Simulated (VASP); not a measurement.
# Ca2AgTe2Ir2Au (an interface model) in VASP: a series of runs

One crystal, Ca2AgTe2Ir2Au (an interface model), is run at these levels: PBE; tasks: single point.

All numbers are computed with VASP 6.6.1; they aren't measurements. Logs are shortened: lines on timing, memory, paths and dates and some standing lists are left out, and cuts for length are marked.

### Step 1. The crystal as given

The cell holds a interface, 16 atoms: a = 4.421 Å, b = 4.352 Å, c = 22.390 Å, α = 92.35°, β = 90.44°, γ = 60.68°.

The cell was built by a generator and needn't be a form met in nature.

### Step 2. Single point, PBE

INCAR

```
SYSTEM = Ca2AgTe2Ir2Au
ALGO = Fast
EDIFF = 1E-6
ENCUT = 520
GGA = PE
ISIF = 2
ISMEAR = -1
LASPH = .TRUE.
LCHARG = .FALSE.
LREAL = Auto
LWAVE = .FALSE.
NBANDS = 86
NELM = 100
PREC = Accurate
SIGMA = 0.1
```

KPOINTS

```
k-points
0
G
  4 4 1
  0 0 0
```

POSCAR

```
Ca2AgTe2Ir2Au
1.0
    4.4212010000     -0.0462720000     -0.0175440000
    2.1705280000      3.7712220000     -0.0906790000
   -0.0872580000     -0.4703870000     22.3847420000
Ir Ag Au Ca Te
4 2 2 4 4
Direct
    0.9513822549      0.1154527376      0.1438444182
    0.2481387426      0.4655785005      0.3042750075
    0.2609185181      0.5087629951      0.0599548422
    0.5957035249      0.8139715458      0.2265815326
    0.5984703785      0.7993126270      0.1028704925
    0.9723195569      0.1431980252      0.2575525520
    0.9143806615      0.1619702563      0.0184243444
    0.2847262784      0.4959936940      0.1825655819
    0.6938117574      0.8166430740      0.4497111296
    0.9705003133      0.2527036594      0.6216086106
    0.3432853826      0.4836113984      0.7926695334
    0.6349427419      0.8962776289      0.9599369068
    1.0009996326      0.1813638557      0.3708416845
    0.2923585057      0.5638206708      0.5350485984
    0.6174537909      0.8894683101      0.7075017754
    0.0331901872      0.2004320573      0.8726750689
```

Potentials or basis: VASP PAW PBE potentials, release 64 (Ir, Ag, Au, Ca_sv, Te).

Started as:

```console
cat potpaw_PBE.64/Ir/POTCAR potpaw_PBE.64/Ag/POTCAR potpaw_PBE.64/Au/POTCAR potpaw_PBE.64/Ca_sv/POTCAR potpaw_PBE.64/Te/POTCAR > POTCAR
mpirun -np 1 vasp_std > vasp.out
```

OUTCAR:

```text
SYSTEM = Ca2AgTe2Ir2Au
   EDIFF = 1E-6
   ENCUT = 520
   GGA = PE
   ISIF = 2
   ISMEAR = -1
   LASPH = .TRUE.
   LREAL = Auto
   NELM = 100
   PREC = Accurate

 ion  position               nearest neighbor table
   1  0.951  0.115  0.144-   8 2.54   6 2.55   5 2.65   5 2.67   8 2.71   5 2.79   8 2.81   7 2.82
                             3 2.91   4 3.12   4 3.15   4 3.17   3 3.29   3 3.31
   2  0.248  0.466  0.304-   6 2.47  13 2.54   8 2.74   6 2.83   4 2.97   6 2.97  13 3.07   4 3.08
                             4 3.20  13 3.30
   3  0.261  0.509  0.060-   5 2.54   7 2.67   7 2.69   5 2.72   8 2.75   7 2.76   5 2.90   1 2.91
                            12 3.18   1 3.29   1 3.31
   4  0.596  0.814  0.227-   6 2.49   8 2.55   6 2.68   6 2.75   5 2.77   8 2.81   8 2.82   2 2.97
                             2 3.08   1 3.12   1 3.15   1 3.17   2 3.20
   5  0.598  0.799  0.103-   3 2.54   1 2.65   1 2.67   3 2.72   4 2.77   1 2.79   3 2.90   8 2.98
                             7 3.01   8 3.13   8 3.21   7 3.23  12 3.26   7 3.27
   6  0.972  0.143  0.258-   2 2.47   4 2.49  13 2.54   1 2.55   4 2.68   4 2.75   2 2.83   8 2.92
                             2 2.97   8 3.07   8 3.16
   7  0.914  0.162  0.018-  12 2.41   3 2.67   3 2.69   3 2.76   1 2.82   5 3.01  12 3.09  12 3.15
                             5 3.23   5 3.27  16 3.33
   8  0.285  0.496  0.183-   1 2.54   4 2.55   1 2.71   2 2.74   3 2.75   4 2.81   1 2.81   4 2.82
                             6 2.92   5 2.98   6 3.07   5 3.13   6 3.16   5 3.21
   9  0.694  0.817  0.450-  13 2.93  14 3.02  13 3.14  14 3.19  13 3.23  14 3.36
  10  0.971  0.253  0.622-  15 3.03  14 3.12  15 3.18  14 3.19  14 3.28  15 3.37
  11  0.343  0.484  0.793-  15 2.89  16 2.91  16 3.20  16 3.23  15 3.26  15 3.42
  12  0.635  0.896  0.960-   7 2.41  16 3.05   7 3.09   7 3.15   3 3.18  16 3.23   5 3.26  16 3.35

  13  0.001  0.181  0.371-   2 2.54   6 2.54   9 2.93   2 3.07   9 3.14   9 3.23   2 3.30
  14  0.292  0.564  0.535-   9 3.02  10 3.12   9 3.19  10 3.19  10 3.28   9 3.36
  15  0.617  0.889  0.708-  11 2.89  10 3.03  10 3.18  11 3.26  10 3.37  11 3.42
  16  0.033  0.200  0.873-  11 2.91  12 3.05  11 3.20  12 3.23  11 3.23   7 3.33  12 3.35

  LATTYP: Found a triclinic cell.
 ALAT       =     4.3521867898
 B/A-ratio  =     1.0159209964
 C/A-ratio  =     5.1445066266
 COS(alpha) =     0.0076441013
 COS(beta)  =     0.0409786330
 COS(gamma) =     0.4897043870

  Lattice vectors:

 A1 = (   2.1705280000,   3.7712220000,  -0.0906790000)
 A2 = (   4.4212010000,  -0.0462720000,  -0.0175440000)
 A3 = (   0.0872580000,   0.4703870000, -22.3847420000)

Analysis of symmetry for initial positions (statically):
=====================================================================
 Subroutine PRICEL returns:
 Original cell was already a primitive cell.

 Routine SETGRP: Setting up the symmetry group for a
 triclinic supercell.

 Subroutine GETGRP returns: Found  1 space group operations
 (whereof  1 operations were pure point group operations)
 out of a pool of  2 trial point group operations.

The static configuration has the point symmetry C_1 .

Analysis of symmetry for dynamics (positions and initial velocities):
=====================================================================
 Subroutine PRICEL returns:
 Original cell was already a primitive cell.

 Routine SETGRP: Setting up the symmetry group for a
 triclinic supercell.

 Subroutine GETGRP returns: Found  1 space group operations
 (whereof  1 operations were pure point group operations)
 out of a pool of  2 trial point group operations.

The dynamic configuration has the point symmetry C_1 .

 Subroutine INISYM returns: Found  1 space group operations
 (whereof  1 operations are pure point group operations),
 and found     1 'primitive' translations

----------------------------------------------------------------------------------------

                                     Primitive cell

  volume of cell :     375.2996

  direct lattice vectors                    reciprocal lattice vectors
     4.421201000 -0.046272000 -0.017544000     0.224820859 -0.129440046 -0.001843644
     2.170528000  3.771222000 -0.090679000     0.002781882  0.263698427  0.005552132
    -0.087258000 -0.470387000 22.384742000     0.000187472  0.000966775  0.044694333

  length of vectors
     4.421477940  4.352186790 22.389853780     0.259427337  0.263771540  0.044705181

[... 44 lines left out ...]

 Generating k-lattice:

  Cartesian coordinates                     Fractional coordinates (reciprocal lattice)
     0.056205215 -0.032360011 -0.000460911     0.250000000  0.000000000  0.000000000
     0.000695471  0.065924607  0.001388033    -0.000000000  0.250000000  0.000000000
     0.000187472  0.000966775  0.044694333    -0.000000000  0.000000000  1.000000000

  Length of vectors
     0.064856834  0.065942885  0.044705181

  Shift w.r.t. Gamma in fractional coordinates (k-lattice)
     0.000000000  0.000000000  0.000000000

 Subroutine IBZKPT returns following result:
 ===========================================

 Found     10 irreducible k-points:

 Following reciprocal coordinates:
            Coordinates               Weight
  0.000000  0.000000  0.000000      1.000000
  0.250000 -0.000000 -0.000000      2.000000
  0.500000 -0.000000 -0.000000      1.000000
 -0.000000  0.250000  0.000000      2.000000
  0.250000  0.250000  0.000000      2.000000
  0.500000  0.250000  0.000000      2.000000
 -0.250000  0.250000 -0.000000      2.000000
 -0.000000  0.500000  0.000000      1.000000
  0.250000  0.500000  0.000000      2.000000
  0.500000  0.500000  0.000000      1.000000
   k-points           NKPTS =     10   k-points in BZ     NKDIM =     10   number of bands    NBANDS=     86
   number of dos      NEDOS =    301   number of ions     NIONS =     16
   total plane-waves  NPLWV = 193536
   dimension x,y,z NGX =    36 NGY =   32 NGZ =  168
   dimension x,y,z NGXF=    72 NGYF=   64 NGZF=  336
   ions per type =               4   2   2   4   4
   NGX,Y,Z   is equivalent  to a cutoff of  13.54, 12.22, 12.47 a.u.
   NGXF,Y,Z  is equivalent  to a cutoff of  27.07, 24.45, 24.95 a.u.
 SYSTEM =  Ca2AgTe2Ir2Au
   PREC   = accura    normal or accurate (medium, high low for compatibility)
   ISTART =      0    job   : 0-new  1-cont  2-samecut
   ICHARG =      2    charge: 1-file 2-atom 10-const
   ISPIN  =      1    spin polarized calculation?
   LNONCOLLINEAR =      F non collinear calculations
   LSORBIT =      F    spin-orbit coupling
   LASPH  =      T    aspherical Exc in radial PAW
   ENCUT  =  520.0 eV  38.22 Ry    6.18 a.u.   8.22  8.09 41.63*2*pi/ulx,y,z
   NELM   =    100;   NELMIN=  2; NELMDL= -5     # of ELM steps
   EDIFF  = 0.1E-05   stopping-criterion for ELM
   LREAL  =      T    real-space projection
   EDIFFG = 0.1E-04   stopping-criterion for IOM
   NSW    =      0    number of steps for IOM
   IBRION =     -1    ionic relax: 0-MD 1-quasi-New 2-CG
   NFREE  =      0    steps in history (QN), initial steepest desc. (CG)
   ISIF   =      2    stress and relaxation
   ISYM   =      2    0-nonsym 1-usesym 2-fastsym
   POTIM  = 0.5000    time-step for ionic-motion
   TEBEG  =    0.0;   TEEND  =   0.0 temperature during run
   PSTRESS=    0.0 pullay stress
   NELECT =     144.0000    total number of electrons
   NUPDOWN=      -1.0000    fix difference up-down
   EMIN   =  10.00;   EMAX   =-10.00  energy-range for DOS
   EFERMI =   0.00;   METHOD = LEGACY
   ISMEAR =    -1;   SIGMA  =   0.10  broadening in eV -4-tet -1-fermi 0-gaus
   EFERMI_NEDOS =   21; number of points for ismear=-14 and -15
   IALGO  =     68    algorithm
   IMIX   =      4    mixing-type and parameters
     AMIX     =   0.40;   BMIX     =  1.00
     AMIX_MAG =   1.60;   BMIX_MAG =  1.00
  volume/ion in A,a.u.               =      23.46       158.29
  Fermi-wavevector in a.u.,A,eV,Ry     =   1.189605  2.248028 19.254438  1.415161
  Thomas-Fermi vector in A             =   2.325709
   LORBIT       =      0    0 simple, 1 ext, 2 COOP (PROOUT), +10 PAW based schemes
   GGA     = PE    functional components
   LHFCALC =     F    Hartree Fock is set to
   AEXX    =    0.0000 exact exchange contribution
   IVDW    =     0    specifies the selected vdW correction
   LEPSILON=     F    determine dielectric tensor
   LRPA    =     F    only Hartree local field effects (RPA)
 non-spin polarized calculation
 RMM-DIIS sequential band-by-band and
  energy-cutoff  :      520.00
  volume of cell :      375.30
 maximum number of plane-waves:     10122
 NGX is ok and might be reduce to    36
   NGX = 17   NGY = 17   NGZ = 83

 number of electron     144.0000005 magnetization

 Free energy of the ion-electron system (eV)
  ---------------------------------------------------
  ext. energy  EPLUGINS =         0.00000000
  ---------------------------------------------------
  free energy    TOTEN  =       -70.83888172 eV

  energy without entropy =      -70.43000800  energy(sigma->0) =      -70.63444486

 E-fermi :   6.1175     XC(G=0): -10.3396

 val. band max:        6.1163281237   @ k =   0.5000  -0.0000  -0.0000
 cond. band min:       6.1237675040   @ k =  -0.0000   0.2500   0.0000
 fundamental gap:      0.0074393803
 Fermi energy:         6.1174730566

 k-point     1 :       0.0000    0.0000    0.0000
  band No.  band energies     occupation
      1     -35.2814      2.00000
      2     -35.1426      2.00000
      3     -34.7868      2.00000
      4     -34.3365      2.00000
      5     -16.3293      2.00000
      6     -16.3155      2.00000
[... 859 lines left out ...]
     83       8.8847      0.00000
     84       9.1337      0.00000
 [bands above 84 left out]

------------------------ aborting loop because EDIFF is reached ----------------------------------------

  FORCE on cell =-STRESS in cart. coord.  units (eV):
  Direction    XX          YY          ZZ          XY          YZ          ZX
  --------------------------------------------------------------------------------------
  -------------------------------------------------------------------------------------
  Total       22.3912747     14.8953639     15.4111506      5.6967222      4.5226848      4.5502677
  in kB       95.5897454     63.5892358     65.7911610     24.3196617     19.3076231     19.4253761
  external PRESSURE =      74.9900474 kB  Pullay stress =       0.0000000 kB

 VOLUME and BASIS-vectors are now :
 -----------------------------------------------------------------------------
  energy-cutoff  :      520.00
  volume of cell :      375.30
      direct lattice vectors                 reciprocal lattice vectors
     4.421201000 -0.046272000 -0.017544000     0.224820859 -0.129440046 -0.001843644
     2.170528000  3.771222000 -0.090679000     0.002781882  0.263698427  0.005552132
    -0.087258000 -0.470387000 22.384742000     0.000187472  0.000966775  0.044694333

 POSITION                                       TOTAL-FORCE (eV/Angst)
 -----------------------------------------------------------------------------------
      4.44429      0.32371      3.19276         0.164225      1.514192     -1.478266
      2.08107      1.60119      6.76455         2.845710      1.557460      0.684352
      2.25263      1.87838      1.29136        -1.037541     -0.531663      0.142538
      4.38070      2.93552      4.98771         2.728833      0.231385      0.660816
      4.37191      2.93830      2.21975         1.102804      0.518064     -0.773003
      4.58716      0.37389      5.73520        -3.731126     -0.290794     -0.038207
[... 8 lines left out ...]
      4.59877      2.99301     15.74576         0.210863     -0.441378     -0.460608
      0.50564      0.34384     19.51585        -0.881301     -0.127467      0.187034
 -----------------------------------------------------------------------------------
    total drift:                               -0.009210      0.000996      0.000201

  FREE ENERGIE OF THE ION-ELECTRON SYSTEM (eV)
  ---------------------------------------------------
  free  energy   TOTEN  =       -70.8388817195 eV

  energy  without entropy=      -70.4300079997  energy(sigma->0) =      -70.63444486
```

It took 29 min on 1 thread of Intel Xeon Platinum 8488C (Sapphire Rapids), shared host; peak memory 0.61 GiB.

Results:

| Item | Value |
| --- | --- |
| Free energy | -70.8389 eV |
| Pressure | 7.5 GPa |
| Largest force | 3.743 eV/Å |
| Band gap on the k mesh | none (metal or under the smearing width) |

Forces on the atoms (eV/Å):
```
Ir   0.164  1.514 -1.478
Ir   2.846  1.557  0.684
Ir  -1.038 -0.532  0.143
Ir   2.729  0.231  0.661
Ag   1.103  0.518 -0.773
Ag  -3.731 -0.291 -0.038
Au   2.498  1.221  1.615
Au  -1.557 -2.194  0.025
Ca  -0.288  0.800  0.381
Ca  -0.244 -0.293  0.036
Ca   0.481  0.972 -0.045
Ca  -2.043 -1.483 -1.798
Te  -0.631 -1.158  0.857
Te   0.382 -0.294  0.004
Te   0.211 -0.441 -0.461
Te  -0.881 -0.127  0.187
```

Stress tensor (GPa, compression positive):
```
9.56 2.43 1.94
2.43 6.36 1.93
1.94 1.93 6.58
```

Caveat: the k mesh is coarse (spacing up to 0.41 Å⁻¹), so the values aren't converged. The run has no spin-orbit coupling, so splittings on Au, Ir, Te are missing.

### Step 3. Single point, PBE

INCAR

```
  PREC = Accurate
  ENCUT = 520
  EDIFF = 1E-6
  ISMEAR = -1
  SIGMA = 0.1
  LREAL = Auto
  LASPH = True
  NELM = 100
  ALGO = Fast
  ISIF = 2
  LWAVE = False
  LCHARG = False
  GGA = PE
  NBANDS = 86
```

KPOINTS

```
regular mesh
0
Gamma
  4 4 1
```

POSCAR

```
Ca2AgTe2Ir2Au
1.0
    4.4212010000     -0.0462720000     -0.0175440000
    2.1705280000      3.7712220000     -0.0906790000
   -0.0872580000     -0.4703870000     22.3847420000
Ir Ag Au Ca Te
4 2 2 4 4
Direct
    0.9474774619      0.1212743313      0.1442232651
    0.2441742714      0.4666494838      0.3044798596
    0.2604622696      0.5082659850      0.0603795479
    0.5954960705      0.8120024102      0.2273692924
    0.5979632494      0.7946803706      0.1035745906
    0.9773581673      0.1427697673      0.2584024865
    0.9125106914      0.1664003879      0.0191716799
    0.2843550721      0.4944835756      0.1817985216
    0.6945516619      0.8135504377      0.4486752697
    0.9687326272      0.2521852846      0.6222567745
    0.3465059395      0.4649169210      0.7904329789
    0.6319534833      0.8930168454      0.9587595366
    1.0057953451      0.1866969293      0.3708805831
    0.2993356328      0.5618084480      0.5342314320
    0.6180133516      0.8923773769      0.7066553331
    0.0333776304      0.1995860205      0.8735503781
```

Potentials or basis: VASP PAW PBE potentials, release 64 (Ir, Ag, Au, Ca_sv, Te).

Started as:

```console
cat potpaw_PBE.64/Ir/POTCAR potpaw_PBE.64/Ag/POTCAR potpaw_PBE.64/Au/POTCAR potpaw_PBE.64/Ca_sv/POTCAR potpaw_PBE.64/Te/POTCAR > POTCAR
mpirun -np 1 vasp_std > vasp.out
```

It took 18 min on 1 thread of Intel Xeon Platinum 8488C (Sapphire Rapids), shared host; peak memory 0.61 GiB.

Results (log left out):

| Property | Result |
| --- | --- |
| Free energy | -70.6892 eV |
| Pressure | 7.8 GPa |
| Largest force | 4.398 eV/Å |
| Band gap on the k mesh | none (metal or under the smearing width) |

Forces on the atoms (eV/Å):
```
Ir   0.178  1.140 -1.335
Ir   3.458  1.964  0.476
Ir  -1.148 -0.520 -0.051
Ir   2.901  0.069  0.561
Ag   1.269  0.789 -0.767
Ag  -4.346 -0.472 -0.483
Au   2.089  0.906  1.331
Au  -1.542 -1.909  0.321
Ca  -0.186  0.927  0.503
Ca  -0.195 -0.304 -0.226
Ca   0.526  1.373  0.401
Ca  -1.587 -1.278 -1.367
Te  -0.906 -1.459  1.229
Te   0.258 -0.283  0.104
Te   0.185 -0.774 -0.627
Te  -0.954 -0.170 -0.071
```

Stress tensor (GPa, compression positive):
```
9.70 2.34 1.75
2.34 6.74 2.20
1.75 2.20 7.04
```

Levels at points of the mesh, in eV from the Fermi level:
| k point | band 69 | band 70 | band 71 | band 72 | band 73 | band 74 | band 75 | band 76 |
| --- | --- | --- | --- | --- | --- | --- | --- | --- |
| (0.00, 0.00, 0.00) | -0.37 | -0.19 | 0.04 | 0.22 | 0.26 | 0.38 | 0.58 | 2.07 |
| (0.50, 0.00, 0.00) | -0.54 | -0.40 | -0.34 | -0.10 | -0.02 | 0.25 | 0.30 | 0.56 |
| (0.00, 0.50, 0.00) | -0.53 | -0.48 | -0.37 | -0.17 | -0.07 | 0.15 | 0.22 | 0.56 |
| (0.50, 0.50, 0.00) | -0.59 | -0.42 | -0.37 | -0.21 | -0.06 | 0.05 | 0.18 | 0.62 |

Caveat: the k mesh is coarse (spacing up to 0.41 Å⁻¹), so the values aren't converged. Spin-orbit coupling is left out, which matters for the levels of Au, Ir, Te.

### Step 4. Single point, PBE

INCAR

```
SYSTEM = Ca2AgTe2Ir2Au
ALGO = Fast
EDIFF = 1E-6
ENCUT = 520
GGA = PE
ISIF = 2
ISMEAR = -1
LASPH = .TRUE.
LCHARG = .FALSE.
LREAL = Auto
LWAVE = .FALSE.
NBANDS = 86
NELM = 100
PREC = Accurate
SIGMA = 0.1
```

KPOINTS

```
k-points
0
G
  4 4 1
  0 0 0
```

POSCAR

```
Ca2AgTe2Ir2Au
1.0
    4.4212010000     -0.0462720000     -0.0175440000
    2.1705280000      3.7712220000     -0.0906790000
   -0.0872580000     -0.4703870000     22.3847420000
Ir Ag Au Ca Te
4 2 2 4 4
Direct
    0.9423217676      0.1275906385      0.1444566073
    0.2416665766      0.4687978794      0.3049626804
    0.2601492294      0.5083007936      0.0608212177
    0.5952730158      0.8101653156      0.2282902993
    0.5971053263      0.7930999041      0.1044513322
    0.9795636564      0.1424109821      0.2593440277
    0.9102775608      0.1710841586      0.0199983833
    0.2863487870      0.4900243762      0.1810398183
    0.6921527818      0.8136836424      0.4478065080
    0.9702372180      0.2499973938      0.6222936747
    0.3539800704      0.4459638757      0.7886855155
    0.6277025176      0.8896249964      0.9571954735
    1.0091701811      0.1910809073      0.3711713947
    0.3046099318      0.5593830948      0.5334457005
    0.6176646892      0.8966452410      0.7057501133
    0.0317092963      0.2001011083      0.8747190062
```

Started as:

```console
cat potpaw_PBE.64/Ir/POTCAR potpaw_PBE.64/Ag/POTCAR potpaw_PBE.64/Au/POTCAR potpaw_PBE.64/Ca_sv/POTCAR potpaw_PBE.64/Te/POTCAR > POTCAR
mpirun -np 1 vasp_std > vasp.out
```

Wall time 21 min (1 thread of Intel Xeon Platinum 8488C (Sapphire Rapids), shared host); peak memory 0.61 GiB.

The run converged. Its results:

```
Free energy            : -70.5705 eV
Pressure               : 8.0 GPa
Largest force          : 4.740 eV/Å
Band gap on the k mesh : none (metal or under the smearing width)
```

Forces on the atoms (eV/Å):
```
Ir   0.320  0.630 -1.114
Ir   3.799  2.193  0.226
Ir  -1.212 -0.467 -0.233
Ir   2.944 -0.084  0.479
Ag   1.318  0.978 -0.804
Ag  -4.627 -0.583 -0.846
Au   1.697  0.601  1.016
Au  -1.607 -1.411  0.647
Ca  -0.092  1.005  0.596
Ca  -0.185 -0.273 -0.396
Ca   0.513  1.802  0.890
Ca  -1.111 -1.067 -0.860
Te  -1.120 -1.677  1.488
Te   0.179 -0.257  0.177
Te   0.181 -1.221 -0.891
Te  -0.998 -0.170 -0.376
```

Stress tensor (GPa, compression positive):
```
9.67 2.12 1.54
2.12 7.00 2.44
1.54 2.44 7.38
```

Levels at points of the mesh, in eV from the Fermi level:
```csv
k point,band 70,band 71,band 72,band 73,band 74,band 75
"(0.00, 0.00, 0.00)",-0.19,0.02,0.23,0.25,0.38,0.59
"(0.50, 0.00, 0.00)",-0.40,-0.32,-0.09,-0.02,0.25,0.30
"(0.00, 0.50, 0.00)",-0.47,-0.33,-0.18,-0.07,0.16,0.22
"(0.50, 0.50, 0.00)",-0.43,-0.34,-0.22,-0.06,0.03,0.19
```

Caveat: the k mesh is coarse (spacing up to 0.41 Å⁻¹), so the values aren't converged.
